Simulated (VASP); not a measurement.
OSZICAR of a VASP run on GeSe (space group Pnma):

File OSZICAR:
```
       N       E                     dE             d eps       ncg     rms          rms(c)
DAV:   1     0.443917841153E+03    0.44392E+03   -0.23411E+04  1432   0.732E+02
DAV:   2     0.787838323100E+02   -0.36513E+03   -0.35079E+03  1336   0.236E+02
DAV:   3     0.548699558406E+02   -0.23914E+02   -0.23616E+02  1336   0.569E+01
DAV:   4     0.544414796201E+02   -0.42848E+00   -0.42697E+00  1352   0.702E+00
DAV:   5     0.544348859302E+02   -0.65937E-02   -0.65915E-02  1304   0.762E-01    0.184E+01
DAV:   6     0.671729318398E+02    0.12738E+02   -0.24954E+01  1328   0.292E+01    0.915E+00
DAV:   7     0.688287634440E+02    0.16558E+01   -0.76678E+00  1176   0.148E+01    0.293E+00
DAV:   8     0.687990416612E+02   -0.29722E-01   -0.28631E-01  1304   0.250E+00    0.116E+00
DAV:   9     0.688071144201E+02    0.80728E-02   -0.43398E-02  1272   0.951E-01    0.239E-01
DAV:  10     0.688074653929E+02    0.35097E-03   -0.30830E-03  1296   0.273E-01    0.685E-02
DAV:  11     0.688074702196E+02    0.48268E-05   -0.37872E-04  1248   0.833E-02    0.291E-02
DAV:  12     0.688074865115E+02    0.16292E-04   -0.56890E-05  1376   0.324E-02    0.678E-03
DAV:  13     0.688074843199E+02   -0.21916E-05   -0.59787E-06  1048   0.792E-03    0.312E-03
DAV:  14     0.688074843543E+02    0.34393E-07   -0.76569E-07   728   0.342E-03
   1 F= 0.68807484E+02 E0= 0.68807484E+02  d E =-.198401E-78
```

Task: Which electronic solver shows in the log?

Result: It is blocked Davidson (ALGO = Normal, or the opening steps of other solvers). The INCAR had ALGO = Normal.

Task: Can the final energy be trusted as converged?

Result: Only in the electronic loop, which met EDIFF = 1E-6 within NELM = 100 steps. The energy itself can't be trusted: ENCUT = 150 eV is far too low for these potentials, which treat the Ge 3d electrons as valence, and the total energy of a bound crystal comes out positive (PBE GGA, plane waves, VASP's PBE PAW potentials (set 64)).

The structure comes from a computed database's GeSe entry; how it stands against other phases isn't given here. The cell was not relaxed at this level. The k-mesh is coarse (spacing up to 0.45 per Å, 2π included), so the numbers may not be converged in it. The run is one of a series of settings (ENCUT = 150 against the base run), some of them coarse on purpose.
